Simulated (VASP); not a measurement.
# Ge4Pt4Se3 (a cell with a defect) in VASP: a series of runs, part 2 of 2

VASP 6.6.1.

## Step 3: Single point, PBE

INCAR reads:

```
SYSTEM = Ge4Pt4Se3
PREC = Accurate
ENCUT = 520
EDIFF = 1E-6
ISMEAR = 0
SIGMA = 0.1
LREAL = .False.
LASPH = .True.
NELM = 100
ALGO = Fast
ISIF = 2
LWAVE = .False.
LCHARG = .True.
GGA = PE
LELF = .True.
LVHAR = .True.
NBANDS = 68
```

KPOINTS reads:

```
regular mesh
0
Gamma
  3 3 3
  0 0 0
```

POSCAR reads:

```
Ge4Pt4Se3
1.0
    6.0596730000     -0.0046130000      0.0028810000
   -0.0046570000      6.2779030000      0.0041630000
    0.0028700000      0.0041080000      6.0334350000
Ge Pt Se
4 4 3
Direct
    0.3809641428      0.1466843885      0.5961598650
    0.5903301413      0.8432947881      0.1096185875
    0.1331552950      0.1008334175      0.0975733741
    0.8498868205      0.9014243714      0.6284718152
    0.0275806119      0.7282930902      1.0045895342
    0.0113139498      0.2567341828      0.4734408542
    0.4807550868      0.7632730230      0.5111301338
    0.5085740341      0.2764462245      0.9752847180
    0.6203813365      0.3887943096      0.3604810743
    0.8981980720      0.3667738487      0.8677561641
    0.1177553804      0.6515685055      0.3885906233
```

Potentials or basis: VASP PAW PBE potentials, release 64 (Ge_d, Pt, Se).

Started as:

```sh
> cat potpaw_PBE.64/Ge_d/POTCAR potpaw_PBE.64/Pt/POTCAR potpaw_PBE.64/Se/POTCAR > POTCAR
> mpirun -np 1 vasp_std > vasp.out
```

It took 4.6 min on 1 thread of Intel Xeon Platinum 8259CL at 2.50GHz (Skylake/Cascade Lake), shared host; peak memory 0.42 GiB.

The run converged. Its results:

```yaml
Free_energy: -56.0028 eV
Pressure: -3.6 GPa
Largest_force: 2.114 eV/Å
Band_gap_on_the_k_mesh: 0.19 eV, direct
```

Forces on the atoms (eV/Å):
```
Ge   0.067 -0.112  0.664
Ge   0.211  0.326 -0.267
Ge   0.073  0.979  0.291
Ge   1.089 -0.508 -0.074
Pt  -1.130  1.512 -0.951
Pt  -0.374 -0.521  0.112
Pt   1.206  1.033 -0.445
Pt  -0.623 -1.650 -0.056
Se  -0.097 -0.523  0.211
Se   0.296  0.168  0.048
Se  -0.718 -0.706  0.468
```

Stress tensor (GPa, compression positive):
```
-2.22  0.01  0.43
 0.01 -6.23 -0.04
 0.43 -0.04 -2.37
```

Levels at points of the mesh, in eV from the valence-band top:
| k point | band 55 | band 56 | band 57 | band 58 | band 59 | band 60 |
| --- | --- | --- | --- | --- | --- | --- |
| (0.00, 0.00, 0.00) | -1.26 | -1.11 | -0.39 | 0.54 | 0.65 | 0.94 |

Caveat: spin-orbit coupling is left out, which moves the levels of the heavy elements.

## Step 4: Single point, PBE

INCAR reads:

```
PREC = Accurate ; ENCUT = 520
EDIFF = 1E-7 ; ISMEAR = 0
SIGMA = 0.1 ; LREAL = False
LASPH = True ; NELM = 100
ALGO = Fast ; ISIF = 2
LWAVE = False ; LCHARG = True
GGA = PE ; LELF = True
LVHAR = True ; NBANDS = 68
```

KPOINTS reads:

```
regular mesh
0
Gamma
  3 3 3
```

POSCAR reads:

```
Ge4Pt4Se3
1.0
    6.0596730000     -0.0046130000      0.0028810000
   -0.0046570000      6.2779030000      0.0041630000
    0.0028700000      0.0041080000      6.0334350000
Ge Pt Se
4 4 3
Direct
    0.3868079120      0.1316200639      0.5806598848
    0.5937661897      0.8478065188      0.1039326588
    0.1511747043      0.1016865794      0.1143834556
    0.8337056709      0.9094051566      0.6447233194
    0.0245796905      0.7402939852      1.0047603632
    0.0092530997      0.2527324467      0.4666259298
    0.4932321568      0.7734245664      0.5101933197
    0.5003756874      0.2631557013      0.9844854383
    0.6168631415      0.3728885473      0.3577069252
    0.8901956600      0.3792940215      0.8591520991
    0.1209849923      0.6445289673      0.3850453793
```

Potentials or basis: VASP PAW PBE potentials, release 64 (Ge_d, Pt, Se).

Started as:

```sh
> cat potpaw_PBE.64/Ge_d/POTCAR potpaw_PBE.64/Pt/POTCAR potpaw_PBE.64/Se/POTCAR > POTCAR
> mpirun -np 1 vasp_std > vasp.out
```

OUTCAR:

```text
PREC = Accurate
   ENCUT = 520
   EDIFF = 1E-7
   ISMEAR = 0
   LREAL = False
   LASPH = True
   NELM = 100
   ISIF = 2
   GGA = PE

 ion  position               nearest neighbor table
   1  0.387  0.132  0.581-   7 2.38   9 2.46   6 2.51   8 2.66
   2  0.594  0.848  0.104-   7 2.57   5 2.76   8 2.76
   3  0.151  0.102  0.114-   8 2.47   6 2.48   5 2.48  10 2.81
   4  0.834  0.909  0.645-   7 2.38   6 2.63   5 2.68
   5  0.025  0.740  0.005-  11 2.44   3 2.48  10 2.56   4 2.68   2 2.76
   6  0.009  0.253  0.467-   3 2.48   1 2.51   9 2.58  11 2.60  10 2.60   4 2.63
[... 1213 lines left out ...]
  external PRESSURE =     -22.1953477 kB  Pullay stress =       0.0000000 kB

 VOLUME and BASIS-vectors are now :
 -----------------------------------------------------------------------------
  energy-cutoff  :      520.00
  volume of cell :      229.52
      direct lattice vectors                 reciprocal lattice vectors
     6.059673000 -0.004613000  0.002881000     0.165025537  0.000122469 -0.000078583
    -0.004657000  6.277903000  0.004163000     0.000121312  0.159289020 -0.000108513
     0.002870000  0.004108000  6.033435000    -0.000078884 -0.000109966  0.165743176

 POSITION                                       TOTAL-FORCE (eV/Angst)
 -----------------------------------------------------------------------------------
      2.34498      0.82690      3.50504        -0.804548      1.084233      1.546375
      3.59438      5.32013      0.63231         0.305057      0.299749     -0.236682
      0.91592      0.63815      0.69098        -0.876464      0.722964     -0.401097
      5.04960      5.70796      3.89608         2.284113     -0.254929     -0.120142
      0.14551      4.64740      0.03187        -1.204758      1.274937     -0.705789
      0.05623      1.58850      2.81644        -0.129012     -0.470188      0.639955
      2.98669      4.85530      3.08286        -0.039287     -0.771676     -1.007234
      3.03371      1.65380      5.94237         0.176787     -1.550253     -0.954608
      3.73728      2.33958      2.16153         0.316298      0.228118      0.404977
      5.39499      2.38059      5.18778         0.377295     -0.262170      0.372864
      0.73123      4.04731      2.32618        -0.405481     -0.300785      0.461383
 -----------------------------------------------------------------------------------
    total drift:                                0.000382      0.001640     -0.001275

  FREE ENERGIE OF THE ION-ELECTRON SYSTEM (eV)
  ---------------------------------------------------
  free  energy   TOTEN  =       -55.9095533412 eV

  energy  without entropy=      -55.9036937239  energy(sigma->0) =      -55.90662353
```

Wall time 5.8 min (1 thread of Intel Xeon Platinum 8259CL at 2.50GHz (Skylake/Cascade Lake), shared host); peak memory 0.42 GiB.

What came out:

* Free energy: -55.9096 eV
* Pressure: -2.2 GPa
* Largest force: 2.301 eV/Å
* Band gap on the k mesh: 0.15 eV, indirect (least direct gap 0.37 eV)

Forces in eV/Å, atoms in the order of the input:
```
Ge  -0.805  1.084  1.546
Ge   0.305  0.300 -0.237
Ge  -0.876  0.723 -0.401
Ge   2.284 -0.255 -0.120
Pt  -1.205  1.275 -0.706
Pt  -0.129 -0.470  0.640
Pt  -0.039 -0.772 -1.007
Pt   0.177 -1.550 -0.955
Se   0.316  0.228  0.405
Se   0.377 -0.262  0.373
Se  -0.405 -0.301  0.461
```

Caveat: spin-orbit coupling is left out, which moves the levels of the heavy elements.
